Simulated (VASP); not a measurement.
Method: revPBE GGA, VASP's PBE PAW potentials (set 64) (plane waves; VASP).

VASP input:

KPOINTS:
```
Automatic mesh
0
Gamma
7 7 7
0 0 0
```

File POSCAR:
```
SnTe
1
    0.0000000000     3.1600000000     3.1600000000
    3.1600000000     0.0000000000     3.1600000000
    3.1600000000     3.1600000000     0.0000000000
Sn Te
1 1
Direct
  0.0000000000   0.0000000000   0.0000000000
  0.5000000000   0.5000000000   0.5000000000
```

### INCAR
```
ALGO = Normal
EDIFF = 1E-6
EDIFFG = -0.01
ENCUT = 520
GGA = RE
IBRION = 2
ISIF = 3
ISMEAR = 0
LASPH = T
LCHARG = F
LMAXMIX = 4
LREAL = F
LWAVE = F
NELM = 100
NSW = 60
PREC = Accurate
SIGMA = 0.05
SYSTEM = SnTe
```

POTCAR, in this order: Sn_d Te (PBE.64 set). Program: vasp_std.

The resulting files:

File OSZICAR:
```
       N       E                     dE             d eps       ncg     rms          rms(c)
DAV:   1     0.123724051578E+03    0.12372E+03   -0.96247E+03   560   0.160E+03
DAV:   2     0.381741209717E+01   -0.11991E+03   -0.11729E+03   590   0.367E+02
DAV:   3    -0.668609002782E+01   -0.10504E+02   -0.10474E+02   746   0.993E+01
DAV:   4    -0.696491212515E+01   -0.27882E+00   -0.27874E+00   628   0.176E+01
DAV:   5    -0.697640339939E+01   -0.11491E-01   -0.11491E-01   840   0.338E+00    0.465E+00
DAV:   6    -0.692637117017E+01    0.50032E-01   -0.13178E-01   682   0.271E+00    0.294E+00
DAV:   7    -0.692972967438E+01   -0.33585E-02   -0.56344E-02   670   0.134E+00    0.807E-01
DAV:   8    -0.693051159842E+01   -0.78192E-03   -0.76432E-03   620   0.815E-01    0.195E-01
DAV:   9    -0.693069476804E+01   -0.18317E-03   -0.55116E-04   692   0.274E-01    0.383E-02
DAV:  10    -0.693072490314E+01   -0.30135E-04   -0.96247E-05   584   0.922E-02    0.151E-02
DAV:  11    -0.693073885510E+01   -0.13952E-04   -0.64892E-05   596   0.739E-02    0.229E-02
DAV:  12    -0.693073799715E+01    0.85794E-06   -0.42462E-06   722   0.185E-02
   1 F= -.69307380E+01 E0= -.69307380E+01  d E =-.693074E+01
       N       E                     dE             d eps       ncg     rms          rms(c)
DAV:   1    -0.791084596646E+01   -0.98011E+00   -0.23608E+01   680   0.857E+01    0.544E+00
DAV:   2    -0.716875113954E+01    0.74209E+00   -0.12042E+00   680   0.180E+01    0.241E+00
DAV:   3    -0.697203357537E+01    0.19672E+00   -0.62402E-01   702   0.117E+01    0.488E-01
DAV:   4    -0.696759934602E+01    0.44342E-02   -0.15712E-02   566   0.133E+00    0.458E-01
DAV:   5    -0.696465148930E+01    0.29479E-02   -0.27951E-03   764   0.426E-01    0.103E-01
DAV:   6    -0.696459323894E+01    0.58250E-04   -0.34027E-04   704   0.307E-01    0.315E-02
DAV:   7    -0.696460003413E+01   -0.67952E-05   -0.20692E-05   568   0.527E-02    0.526E-03
DAV:   8    -0.696460271180E+01   -0.26777E-05   -0.27974E-06   596   0.129E-02    0.504E-03
DAV:   9    -0.696460461285E+01   -0.19010E-05   -0.22367E-06   460   0.201E-02    0.162E-03
DAV:  10    -0.696460436875E+01    0.24410E-06   -0.34189E-07   328   0.831E-03
   2 F= -.69646044E+01 E0= -.69646044E+01  d E =-.338664E-01
       N       E                     dE             d eps       ncg     rms          rms(c)
DAV:   1    -0.698829616499E+01   -0.23692E-01   -0.51010E-01   680   0.112E+01    0.850E-01
DAV:   2    -0.697024801218E+01    0.18048E-01   -0.30606E-02   680   0.289E+00    0.368E-01
DAV:   3    -0.696584683166E+01    0.44012E-02   -0.13718E-02   686   0.177E+00    0.775E-02
DAV:   4    -0.696575010293E+01    0.96729E-04   -0.34412E-04   598   0.197E-01    0.672E-02
DAV:   5    -0.696569954746E+01    0.50555E-04   -0.60370E-05   740   0.607E-02    0.152E-02
DAV:   6    -0.696569929576E+01    0.25169E-06   -0.58966E-06   662   0.404E-02
   3 F= -.69656993E+01 E0= -.69656993E+01  d E =-.349613E-01
```

### OUTCAR
```
------------------------ aborting loop because EDIFF is reached ----------------------------------------
  FORCE on cell =-STRESS in cart. coord.  units (eV):
  Direction    XX          YY          ZZ          XY          YZ          ZX
  --------------------------------------------------------------------------------------
  Total       -0.0067235     -0.0067235     -0.0067235      0.0000000      0.0000000     -0.0000000
  in kB       -0.1598931     -0.1598931     -0.1598931      0.0000000      0.0000000     -0.0000000
  external PRESSURE =      -0.1598931 kB  Pullay stress =       0.0000000 kB
  volume of cell :       67.37
      direct lattice vectors                 reciprocal lattice vectors
     0.000000000  3.229595533  3.229595533    -0.154818148  0.154818148  0.154818148
     3.229595533 -0.000000000  3.229595533     0.154818148 -0.154818148  0.154818148
     3.229595533  3.229595533  0.000000000     0.154818148  0.154818148 -0.154818148
 POSITION                                       TOTAL-FORCE (eV/Angst)
 -----------------------------------------------------------------------------------
      0.00000      0.00000      0.00000        -0.000000      0.000000     -0.000000
      3.22960      3.22960      3.22960         0.000000     -0.000000      0.000000
 -----------------------------------------------------------------------------------
    total drift:                               -0.000000      0.000000      0.000000
  FREE ENERGIE OF THE ION-ELECTRON SYSTEM (eV)
  ---------------------------------------------------
  free  energy   TOTEN  =        -6.9656992958 eV

  energy  without entropy=       -6.9656992958  energy(sigma->0) =       -6.96569930

 reached required accuracy - stopping structural energy minimisation
```
(Selected blocks of OUTCAR.)

### CONTCAR
```
SnTe
   1.00000000000000
     0.0000000000000000    3.2295955333405852    3.2295955333405852
     3.2295955333405852   -0.0000000000000000    3.2295955333405852
     3.2295955333405852    3.2295955333405852    0.0000000000000000
  Sn              Te
     1     1
Direct
     0.0000000000000000    0.0000000000000000    0.0000000000000000
     0.5000000000000000    0.5000000000000000    0.5000000000000000
```

### OUTCAR
```
 val. band max:        5.8587124292   @ k =   0.4286   0.0000   0.0000

 cond. band min:       6.5405068825   @ k =   0.4286   0.0000   0.0000


 Fermi energy:         6.1088069590

 k-point     1 :       0.0000    0.0000    0.0000
  band No.  band energies     occupation
      1     -15.7964      2.00000
      2     -15.7964      2.00000
      3     -15.7963      2.00000
      4     -15.7963      2.00000
      5     -15.7963      2.00000
      6      -6.1238      2.00000
      7       1.2304      2.00000
      8       4.1875      2.00000
      9       4.1875      2.00000
     10       4.1875      2.00000
     11       9.3548      0.00000
     12       9.3548      0.00000
     13       9.3548      0.00000
     14      11.0311      0.00000

 k-point     2 :       0.1429    0.0000    0.0000
  band No.  band energies     occupation
      1     -15.7972      2.00000
      2     -15.7972      2.00000
      3     -15.7960      2.00000
      4     -15.7953      2.00000
      5     -15.7953      2.00000
      6      -5.9721      2.00000
      7       0.5463      2.00000
      8       4.2182      2.00000
      9       4.2182      2.00000
     10       4.6432      2.00000
     11       8.6089      0.00000
     12       8.6089      0.00000
     13       8.6174      0.00000
     14      11.0069      0.00000

 k-point     3 :       0.2857    0.0000    0.0000
  band No.  band energies     occupation
      1     -15.7988      2.00000
      2     -15.7988      2.00000
      3     -15.7955      2.00000
      4     -15.7930      2.00000
      5     -15.7930      2.00000
      6      -5.5623      2.00000
      7      -0.6906      2.00000
      8       4.3251      2.00000
      9       4.3251      2.00000
     10       5.3044      2.00000
     11       7.4665      0.00000
     12       7.4817      0.00000
     13       7.4817      0.00000
     14      11.6325      0.00000

 k-point     4 :       0.4286    0.0000    0.0000
  band No.  band energies     occupation
...
```

Energy and stress use the plane-wave basis of the starting cell. Unless said otherwise, spin-orbit coupling is left out, though it shifts the bands of the heavy elements here. The band edges are the extremes on the 7 7 7 mesh, which misses the L point (0.5 0 0). SnTe's band edges lie at or near L, so the gap between the printed values is too wide.

The compound is SnTe in the rock salt structure, which distorts at low temperature. This run relaxes it. Symmetry was kept, so distortions that lower it aren't found.
